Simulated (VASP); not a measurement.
# LaBRh3 (Pm-3m) in VASP: further runs

Runs on LaBRh3. Level: PBEsol. Tasks: single point, relaxation of cell and atoms.

Program: VASP 6.6.1. These are calculated values, not measurements. Logs are shortened: lines on timing, memory, paths and dates and some standing lists are left out, and cuts for length are marked.

### Step 1. The cell of the first run

Symmetry: Pm-3m, No. 221, cubic system. Conventional cell: a = 4.197 Å, b = 4.197 Å, c = 4.197 Å, α = 90.00°, β = 90.00°, γ = 90.00°. Within 3.9 Å of La (site symmetry m-3m) lie 12 Rh at 2.97 Å and 8 B at 3.63 Å. B (site symmetry m-3m) has 6 Rh at 2.10 Å within 2.8 Å. Within 2.8 Å of Rh (site symmetry 4/mmm) lie 2 B at 2.10 Å.

### Step 2. Single point, PBEsol

Contents of INCAR:

```
SYSTEM = LaBRh3
ALGO     = Normal         ! electronic algorithm
EDIFF    = 1E-7           ! SCF threshold, eV
ENCUT    = 520            ! plane-wave cutoff, eV
GGA      = PS             ! functional
ISIF     = 2              ! what is computed and relaxed
ISMEAR   = -1             ! smearing method
LASPH    = .True.         ! aspherical terms in the spheres
LCHARG   = .False.        ! write CHGCAR
LREAL    = .False.        ! projectors in reciprocal space
LWAVE    = .False.        ! write WAVECAR
NBANDS   = 38             ! bands
NELM     = 80             ! most SCF steps
PREC     = Accurate       ! precision mode
SIGMA    = 0.1            ! smearing width, eV
```

Contents of KPOINTS:

```
k-points
0
Gamma
  4 4 4
  0 0 0
```

Contents of POSCAR:

```
LaBRh3
1.0
    4.1969284290      0.0000000000      0.0000000000
    0.0000000000      4.1969284290      0.0000000000
    0.0000000000      0.0000000000      4.1969284290
La B Rh
1 1 3
Direct
    0.0000000000      0.0000000000      0.0000000000
    0.5000000000      0.5000000000      0.5000000000
    0.5000000000      0.5000000000      0.0000000000
    0.0000000000      0.5000000000      0.5000000000
    0.5000000000      0.0000000000      0.5000000000
```

Potentials or basis: VASP PAW PBE potentials, release 64 (La, B, Rh_pv).

On the command line:

```
> cat potpaw_PBE.64/La/POTCAR potpaw_PBE.64/B/POTCAR potpaw_PBE.64/Rh_pv/POTCAR > POTCAR
> mpirun -np 1 vasp_std > vasp.out
```

OUTCAR:

```text
SYSTEM = LaBRh3
   EDIFF = 1E-7
   ENCUT = 520
   GGA = PS
   ISIF = 2
   ISMEAR = -1
   LASPH = .True.
   LREAL = .False.
   NELM = 80
   PREC = Accurate

 ion  position               nearest neighbor table
   1  0.000  0.000  0.000-   3 2.97   4 2.97   5 2.97   4 2.97   5 2.97   3 2.97   4 2.97   4 2.97
                             3 2.97   5 2.97   5 2.97   3 2.97
   2  0.500  0.500  0.500-   3 2.10   4 2.10   5 2.10   3 2.10   5 2.10   4 2.10
   3  0.500  0.500  0.000-   2 2.10   2 2.10   4 2.97   5 2.97   1 2.97   4 2.97   5 2.97   1 2.97
                             5 2.97   5 2.97   1 2.97   4 2.97   4 2.97   1 2.97
   4  0.000  0.500  0.500-   2 2.10   2 2.10   3 2.97   5 2.97   1 2.97   3 2.97   1 2.97   5 2.97
                             1 2.97   1 2.97   3 2.97   5 2.97   3 2.97   5 2.97
   5  0.500  0.000  0.500-   2 2.10   2 2.10   3 2.97   4 2.97   1 2.97   3 2.97   1 2.97   3 2.97
                             4 2.97   3 2.97   1 2.97   4 2.97   1 2.97   4 2.97

  LATTYP: Found a simple cubic cell.
 ALAT       =     4.1969284290

  Lattice vectors:

 A1 = (   4.1969284290,   0.0000000000,   0.0000000000)
 A2 = (   0.0000000000,   4.1969284290,   0.0000000000)
 A3 = (   0.0000000000,   0.0000000000,   4.1969284290)

Analysis of symmetry for initial positions (statically):
=====================================================================
 Subroutine PRICEL returns:
 Original cell was already a primitive cell.

 Routine SETGRP: Setting up the symmetry group for a
 simple cubic supercell.

 Subroutine GETGRP returns: Found 48 space group operations
 (whereof 48 operations were pure point group operations)
 out of a pool of 48 trial point group operations.

The static configuration has the point symmetry O_h .

Analysis of symmetry for dynamics (positions and initial velocities):
=====================================================================
 Subroutine PRICEL returns:
 Original cell was already a primitive cell.

 Routine SETGRP: Setting up the symmetry group for a
 simple cubic supercell.

 Subroutine GETGRP returns: Found 48 space group operations
 (whereof 48 operations were pure point group operations)
 out of a pool of 48 trial point group operations.

The dynamic configuration has the point symmetry O_h .

 Subroutine INISYM returns: Found 48 space group operations
 (whereof 48 operations are pure point group operations),
 and found     1 'primitive' translations

----------------------------------------------------------------------------------------

                                     Primitive cell

  volume of cell :      73.9256

  direct lattice vectors                    reciprocal lattice vectors
     4.196928429  0.000000000  0.000000000     0.238269491  0.000000000  0.000000000
     0.000000000  4.196928429  0.000000000     0.000000000  0.238269491  0.000000000
     0.000000000  0.000000000  4.196928429     0.000000000  0.000000000  0.238269491

  length of vectors
     4.196928429  4.196928429  4.196928429     0.238269491  0.238269491  0.238269491

  position of ions in fractional coordinates (direct lattice)
     0.000000000  0.000000000  0.000000000
     0.500000000  0.500000000  0.500000000
     0.500000000  0.500000000  0.000000000
     0.000000000  0.500000000  0.500000000
     0.500000000  0.000000000  0.500000000

  ion indices of the primitive-cell ions
   primitive index   ion index
                 1           1
                 2           2
                 3           3
                 4           4
                 5           5

----------------------------------------------------------------------------------------

 KPOINTS: k-points

Automatic generation of k-mesh.
 Grid dimensions read from file:
 generate k-points for:    4    4    4

 Generating k-lattice:

  Cartesian coordinates                     Fractional coordinates (reciprocal lattice)
     0.059567373  0.000000000  0.000000000     0.250000000  0.000000000  0.000000000
     0.000000000  0.059567373  0.000000000     0.000000000  0.250000000  0.000000000
     0.000000000  0.000000000  0.059567373     0.000000000  0.000000000  0.250000000

  Length of vectors
     0.059567373  0.059567373  0.059567373

  Shift w.r.t. Gamma in fractional coordinates (k-lattice)
     0.000000000  0.000000000  0.000000000

 Subroutine IBZKPT returns following result:
 ===========================================

 Found     10 irreducible k-points:

 Following reciprocal coordinates:
            Coordinates               Weight
  0.000000  0.000000  0.000000      1.000000
  0.250000  0.000000  0.000000      6.000000
  0.500000  0.000000  0.000000      3.000000
  0.250000  0.250000  0.000000     12.000000
  0.500000  0.250000  0.000000     12.000000
  0.500000  0.500000  0.000000      3.000000
  0.250000  0.250000  0.250000      8.000000
  0.500000  0.250000  0.250000     12.000000
  0.500000  0.500000  0.250000      6.000000
[... 31 lines left out ...]
   NUPDOWN=      -1.0000    fix difference up-down
   EMIN   =  10.00;   EMAX   =-10.00  energy-range for DOS
   EFERMI =   0.00;   METHOD = LEGACY
   ISMEAR =    -1;   SIGMA  =   0.10  broadening in eV -4-tet -1-fermi 0-gaus
   EFERMI_NEDOS =   21; number of points for ismear=-14 and -15
   IALGO  =     38    algorithm
   IMIX   =      4    mixing-type and parameters
     AMIX     =   0.40;   BMIX     =  1.00
     AMIX_MAG =   1.60;   BMIX_MAG =  1.00
  volume/ion in A,a.u.               =      14.79        99.77
  Fermi-wavevector in a.u.,A,eV,Ry     =   1.518544  2.869631 31.374691  2.305975
  Thomas-Fermi vector in A             =   2.627650
   LORBIT       =      0    0 simple, 1 ext, 2 COOP (PROOUT), +10 PAW based schemes
   GGA     = PS    functional components
   LHFCALC =     F    Hartree Fock is set to
   AEXX    =    0.0000 exact exchange contribution
   IVDW    =     0    specifies the selected vdW correction
   LEPSILON=     F    determine dielectric tensor
   LRPA    =     F    only Hartree local field effects (RPA)
 non-spin polarized calculation
  energy-cutoff  :      520.00
  volume of cell :       73.93
 maximum number of plane-waves:      2012
 NGX is ok and might be reduce to    32
   NGX = 15   NGY = 15   NGZ = 15

 number of electron      58.9999972 magnetization

 Free energy of the ion-electron system (eV)
  ---------------------------------------------------
  ext. energy  EPLUGINS =         0.00000000
  ---------------------------------------------------
  free energy    TOTEN  =       -40.25633424 eV

  energy without entropy =      -40.17656072  energy(sigma->0) =      -40.21644748

 E-fermi :  10.6642     XC(G=0): -12.9651

 val. band max:       10.5698189757   @ k =   0.5000   0.2500   0.2500
 cond. band min:      10.7602683676   @ k =   0.5000   0.5000   0.5000
 fundamental gap:      0.1904493919
 Fermi energy:        10.6642043016

 k-point     1 :       0.0000    0.0000    0.0000
  band No.  band energies     occupation
      1     -35.6042      2.00000
      2     -35.6042      2.00000
      3     -35.6042      2.00000
      4     -35.1346      2.00000
      5     -35.1346      2.00000
      6     -35.1346      2.00000
[... 30 lines left out ...]
     37      14.7196      0.00000
     38      14.7384      0.00000

 k-point     2 :       0.2500    0.0000    0.0000
  band No.  band energies     occupation
      1     -35.5991      2.00000
      2     -35.5991      2.00000
      3     -35.5938      2.00000
      4     -35.1469      2.00000
      5     -35.1369      2.00000
      6     -35.1369      2.00000
[... 30 lines left out ...]
     37      14.6706      0.00000
     38      14.7622      0.00000

 k-point     3 :       0.5000    0.0000    0.0000
  band No.  band energies     occupation
      1     -35.5938      2.00000
      2     -35.5938      2.00000
      3     -35.5829      2.00000
      4     -35.1598      2.00000
      5     -35.1409      2.00000
      6     -35.1409      2.00000
[... 30 lines left out ...]
     37      14.6846      0.00000
[... 207 lines left out ...]
 k-point     9 :       0.5000    0.5000    0.2500
  band No.  band energies     occupation
      1     -35.7254      2.00000
      2     -35.5279      2.00000
      3     -35.4933      2.00000
      4     -35.2239      2.00000
      5     -35.1993      2.00000
      6     -35.1993      2.00000
[... 30 lines left out ...]
     37      14.6164      0.00000
     38      14.6889      0.00000

 k-point    10 :       0.5000    0.5000    0.5000
  band No.  band energies     occupation
      1     -35.7585      2.00000
      2     -35.4933      2.00000
      3     -35.4933      2.00000
      4     -35.2233      2.00000
      5     -35.2233      2.00000
      6     -35.2233      2.00000
[... 30 lines left out ...]
     37      14.6277      0.00000
     38      14.6277      0.00000

------------------------ aborting loop because EDIFF is reached ----------------------------------------

  FORCE on cell =-STRESS in cart. coord.  units (eV):
  Direction    XX          YY          ZZ          XY          YZ          ZX
  --------------------------------------------------------------------------------------
  -------------------------------------------------------------------------------------
  Total        1.7992509      1.7992509      1.7992509     -0.0000000     -0.0000000      0.0000000
  in kB       38.9948831     38.9948831     38.9948831     -0.0000000     -0.0000000      0.0000000
  external PRESSURE =      38.9948831 kB  Pullay stress =       0.0000000 kB

 VOLUME and BASIS-vectors are now :
 -----------------------------------------------------------------------------
  energy-cutoff  :      520.00
  volume of cell :       73.93
      direct lattice vectors                 reciprocal lattice vectors
     4.196928429  0.000000000  0.000000000     0.238269491  0.000000000  0.000000000
     0.000000000  4.196928429  0.000000000     0.000000000  0.238269491  0.000000000
     0.000000000  0.000000000  4.196928429     0.000000000  0.000000000  0.238269491

 POSITION                                       TOTAL-FORCE (eV/Angst)
 -----------------------------------------------------------------------------------
      0.00000      0.00000      0.00000         0.000000      0.000000      0.000000
      2.09846      2.09846      2.09846         0.000000      0.000000      0.000000
      2.09846      2.09846      0.00000         0.000000      0.000000      0.000000
      0.00000      2.09846      2.09846         0.000000      0.000000      0.000000
      2.09846      0.00000      2.09846         0.000000      0.000000      0.000000
 -----------------------------------------------------------------------------------
    total drift:                                0.000000     -0.000000     -0.000000

  FREE ENERGIE OF THE ION-ELECTRON SYSTEM (eV)
  ---------------------------------------------------
  free  energy   TOTEN  =       -40.2563342417 eV

  energy  without entropy=      -40.1765607238  energy(sigma->0) =      -40.21644748
```

Wall time 29 s (1 thread of Intel Xeon Platinum 8259CL at 2.50GHz (Skylake/Cascade Lake), shared host); peak memory 0.19 GiB.

What came out:

- Free energy: -40.2563 eV
- Pressure: 3.9 GPa
- Band gap on the k mesh: zero (an odd number of electrons rules out a gap without spin polarisation)

Caveat: the k points lie up to 0.37 Å⁻¹ apart, too coarse for converged energies and pressures of a metal; the PAW data sets were made with another functional, which shifts forces and pressure a little; spin-orbit coupling is left out, which moves the levels of the heavy elements.

### Step 3. Single point, PBEsol

This run uses another cell than the first one, of 15.09 Å³/atom.

Contents of INCAR:

```
ALGO = Normal
EDIFF = 1E-7
ENCUT = 520
GGA = PS
ISIF = 2
ISMEAR = -1
LASPH = True
LCHARG = True
LELF = True
LREAL = False
LVHAR = True
LWAVE = False
NBANDS = 38
NELM = 100
PREC = Accurate
SIGMA = 0.1
```

Contents of KPOINTS:

```
k-points
0
Gamma
  4 4 4
```

Edit POSCAR of step 2 so:

```diff
@@ -2,5 +2,5 @@
 1.0
-    4.1969284290      0.0000000000      0.0000000000
-    0.0000000000      4.1969284290      0.0000000000
-    0.0000000000      0.0000000000      4.1969284290
+    4.2252869138      0.0000000000      0.0000000000
+    0.0000000000      4.2252869138      0.0000000000
+    0.0000000000      0.0000000000      4.2252869138
 La B Rh
```

Potentials or basis: VASP PAW PBE potentials, release 64 (La, B, Rh_pv).

On the command line:

```
> cat potpaw_PBE.64/La/POTCAR potpaw_PBE.64/B/POTCAR potpaw_PBE.64/Rh_pv/POTCAR > POTCAR
> mpirun -np 1 vasp_std > vasp.out
```

Run time: 30 s. Hardware: 1 thread of Intel Xeon Platinum 8259CL at 2.50GHz (Skylake/Cascade Lake), shared host; peak memory 0.2 GiB.

The run converged. Its results:

```
Free energy            : -40.2750 eV
Pressure               : 0.0 GPa
Band gap on the k mesh : zero (an odd number of electrons rules out a gap without spin polarisation)
```

Levels at points of the mesh, in eV from the Fermi level:
| k point | band 25 | band 26 | band 27 | band 28 | band 29 | band 30 | band 31 | band 32 | band 33 | band 34 |
| --- | --- | --- | --- | --- | --- | --- | --- | --- | --- | --- |
| (0.00, 0.00, 0.00) | -1.22 | -0.53 | -0.53 | -0.53 | 0.24 | 0.26 | 0.26 | 0.26 | 3.59 | 3.59 |
| (0.50, 0.00, 0.00) | -1.45 | -1.09 | -1.09 | -0.93 | -0.75 | 0.26 | 1.78 | 1.78 | 3.35 | 3.58 |
| (0.50, 0.50, 0.00) | -1.54 | -1.54 | -1.39 | -1.10 | -1.09 | -0.40 | 1.73 | 1.73 | 3.39 | 3.39 |
| (0.50, 0.50, 0.50) | -1.31 | -1.31 | 0.09 | 0.09 | 0.09 | 2.12 | 2.12 | 2.12 | 2.87 | 2.87 |

Caveat: the k points lie up to 0.37 Å⁻¹ apart, too coarse for converged energies and pressures of a metal; the PAW data sets were made with another functional, which shifts forces and pressure a little; spin-orbit coupling is left out, which moves the levels of the heavy elements.

### Step 4. Single point, PBEsol

This run uses another cell than the first one, of 15.39 Å³/atom.

Contents of INCAR:

```
  PREC = Accurate
  ENCUT = 520
  EDIFF = 1E-7
  ISMEAR = -1
  SIGMA = 0.1
  LREAL = F
  LASPH = T
  NELM = 80
  ALGO = Normal
  ISIF = 2
  LWAVE = F
  LCHARG = F
  GGA = PS
  NBANDS = 38
```

Contents of KPOINTS:

```
regular mesh
0
Gamma
  4 4 4
```

Edit POSCAR of step 3 so:

```diff
@@ -2,5 +2,5 @@
 1.0
-    4.2252869138      0.0000000000      0.0000000000
-    0.0000000000      4.2252869138      0.0000000000
-    0.0000000000      0.0000000000      4.2252869138
+    4.2532697618      0.0000000000      0.0000000000
+    0.0000000000      4.2532697618      0.0000000000
+    0.0000000000      0.0000000000      4.2532697618
 La B Rh
```

On the command line:

```
> cat potpaw_PBE.64/La/POTCAR potpaw_PBE.64/B/POTCAR potpaw_PBE.64/Rh_pv/POTCAR > POTCAR
> mpirun -np 1 vasp_std > vasp.out
```

It took 29 s on 1 thread of Intel Xeon Platinum 8259CL at 2.50GHz (Skylake/Cascade Lake), shared host; peak memory 0.2 GiB.

Results (log left out):

* Free energy: -40.2584 eV
* Pressure: -3.6 GPa
* Band gap on the k mesh: zero (an odd number of electrons rules out a gap without spin polarisation)

Levels at points of the mesh, in eV from the Fermi level:
```tsv
k point	band 25	band 26	band 27	band 28	band 29	band 30	band 31	band 32	band 33	band 34
(0.00, 0.00, 0.00)	-1.19	-0.51	-0.51	-0.51	0.23	0.25	0.25	0.25	3.54	3.54
(0.50, 0.00, 0.00)	-1.41	-1.06	-1.06	-0.94	-0.73	0.25	1.75	1.75	3.30	3.52
(0.50, 0.50, 0.00)	-1.53	-1.53	-1.34	-1.07	-1.05	-0.38	1.67	1.67	3.34	3.34
(0.50, 0.50, 0.50)	-1.26	-1.26	0.09	0.09	0.09	2.06	2.06	2.06	2.81	2.81
```

Caveat: the k points lie up to 0.37 Å⁻¹ apart, too coarse for converged energies and pressures of a metal; the PAW data sets were made with another functional, which shifts forces and pressure a little; spin-orbit coupling is left out, which moves the levels of the heavy elements.

### Step 5. Relaxation of cell and atoms, PBEsol

This run uses another cell than the first one, of 15.25 Å³/atom.

Contents of INCAR:

```
PREC = Accurate ; ENCUT = 600
EDIFF = 1E-6 ; ISMEAR = -1
SIGMA = 0.1 ; LREAL = F
LASPH = T ; NELM = 100
ALGO = Normal ; ISIF = 3
LWAVE = F ; LCHARG = F
GGA = PS ; IBRION = 2
NSW = 60 ; EDIFFG = -0.03
```

KPOINTS is that of step 4.

Edit POSCAR of step 4 so:

```diff
@@ -2,5 +2,5 @@
 1.0
-    4.2532697618      0.0000000000      0.0000000000
-    0.0000000000      4.2532697618      0.0000000000
-    0.0000000000      0.0000000000      4.2532697618
+    4.2400000000      0.0000000000      0.0000000000
+    0.0000000000      4.2400000000      0.0000000000
+    0.0000000000      0.0000000000      4.2400000000
 La B Rh
```

On the command line:

```
> cat potpaw_PBE.64/La/POTCAR potpaw_PBE.64/B/POTCAR potpaw_PBE.64/Rh_pv/POTCAR > POTCAR
> mpirun -np 1 vasp_std > vasp.out
```

It took 88 s on 1 thread of Intel Xeon Platinum 8259CL at 2.50GHz (Skylake/Cascade Lake), shared host; peak memory 0.23 GiB.

The run converged. Its results:

```yaml
Free_energy: -40.2764 eV
Relaxed_volume: 15.08 Å³/atom
Relaxed_cell: a = 4.225 Å, b = 4.225 Å, c = 4.225 Å, α = 90.00°, β = 90.00°, γ = 90.00°
Space_group_after_relaxing_to_0.1_Å: Pm-3m (No. 221)
Energy_gained_by_relaxing: 1.0 meV/atom
Ionic_steps: 3
Pressure_after_relaxing: 0.0 GPa
Band_gap_on_the_k_mesh: zero (an odd number of electrons rules out a gap without spin polarisation)
```

The path:
| step | energy change (eV) | largest force (eV/Å) | pressure (GPa) | volume (Å³) |
| --- | --- | --- | --- | --- |
| 1 | 0.0000 | 0.0000 | -2.00 | 76.23 |
| 2 | 0.0073 | 0.0000 | 3.26 | 74.14 |
| 3 | -0.0052 | 0.0000 | -0.02 | 75.40 |

Final structure:
```xyz
5
Lattice="4.2246 0.0000 0.0000 0.0000 4.2246 0.0000 0.0000 0.0000 4.2246" Properties=species:S:1:pos:R:3 pbc="T T T"
La    0.0000    0.0000    0.0000
B     2.1123    2.1123    2.1123
Rh    2.1123    2.1123    0.0000
Rh    0.0000    2.1123    2.1123
Rh    2.1123    0.0000    2.1123
```

Levels at points of the mesh, in eV from the Fermi level:
```
           k point  band 25  band 26  band 27  band 28  band 29  band 30  band 31  band 32  band 33  band 34
(0.00, 0.00, 0.00)    -1.22    -0.54    -0.54    -0.54     0.24     0.26     0.26     0.26     3.59     3.59
(0.50, 0.00, 0.00)    -1.46    -1.09    -1.09    -0.93    -0.75     0.26     1.78     1.78     3.36     3.59
(0.50, 0.50, 0.00)    -1.54    -1.54    -1.39    -1.10    -1.09    -0.40     1.73     1.73     3.39     3.39
(0.50, 0.50, 0.50)    -1.31    -1.31     0.09     0.09     0.09     2.12     2.12     2.12     2.87     2.87
```

Caveat: the k points lie up to 0.37 Å⁻¹ apart in the final cell, too coarse for converged energies and pressures of a metal; the PAW data sets were made with another functional, which shifts forces and pressure a little; spin-orbit coupling is left out, which moves the levels of the heavy elements.

### Step 6. Overview

| task | cell | cutoff (eV) | gap on the mesh (eV) | pressure (GPa) |
| --- | --- | --- | --- | --- |
| single point | a = 4.197 Å, 5 atoms | 520 | none | 3.9 |
| single point | a = 4.225 Å, 5 atoms | 520 | none | 0.0 |
| single point | a = 4.253 Å, 5 atoms | 520 | none | -3.6 |
| relaxation of cell and atoms | relaxed from a = 4.240 Å, 5 atoms | 600 | none | 0.0 |

Alike in all rows: level PBEsol; potentials or basis VASP PAW PBE potentials, release 64 (La, B, Rh_pv); no spin polarisation; k mesh 4 × 4 × 4; smearing fermi-dirac 0.1 eV.

Caveats: all runs use coarse meshes; the PAW data sets were made with another functional, which shifts forces and pressure a little; spin-orbit coupling is left out, which moves the levels of the heavy elements.

Absolute energies hang on the potentials; compare differences alone.

The gap in the log of VASP goes by the Fermi energy; the results here count the filled bands.